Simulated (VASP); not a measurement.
A run of VASP 6.6.1 is set up as follows.

The input INCAR:

```
PREC = Accurate ; ENCUT = 520
EDIFF = 1E-6 ; ISMEAR = 0
SIGMA = 0.1 ; LREAL = F
LASPH = T ; NELM = 100
ALGO = Normal ; ISIF = 2
LWAVE = F ; LCHARG = F
GGA = PE ; NBANDS = 20
```

The input KPOINTS:

```
regular mesh
0
Gamma
  6 6 4
```

Contents of POSCAR:

```
LiSiC
1.0
    1.4400192473     -4.4289152964      0.0000000000
    1.4400192473      4.4289152964      0.0000000000
    0.0000000000      0.0000000000      4.9446692445
Li Si C
2 2 2
Direct
    0.7303817799      0.2696182201      0.7500000000
    0.2696182201      0.7303817799      0.2500000000
    0.0000000000      0.0000000000      0.5000000000
    0.0000000000      0.0000000000      0.0000000000
    0.4221061839      0.5778938161      0.7500000000
    0.5778938161      0.4221061839      0.2500000000
```

Potentials or basis: VASP PAW PBE potentials, release 64 (Li_sv, Si, C).

Run with:

```bash
$ cat potpaw_PBE.64/Li_sv/POTCAR potpaw_PBE.64/Si/POTCAR potpaw_PBE.64/C/POTCAR > POTCAR
$ mpirun -np 1 vasp_std > vasp.out
```

Problem. Predict the band gap on the k mesh.

Solution. None (metal or under the smearing width).

Problem. Predict the largest force.

Solution. 0.014 eV/Å.

Forces in eV/Å, atoms in the order of the input:
```
Li   0.000  0.004  0.000
Li   0.000 -0.004  0.000
Si   0.000  0.000  0.000
Si   0.000  0.000  0.000
C    0.000 -0.014  0.000
C    0.000  0.014  0.000
```

Caveat: the k mesh is coarse (spacing up to 0.38 Å⁻¹), so the values aren't converged.

Time and hardware: the PBE single point behind this (6 atoms in its input) needed 36 s of wall time on one MPI rank of Intel Xeon 6975P-C (Granite Rapids). The host was shared, so the time is rough.
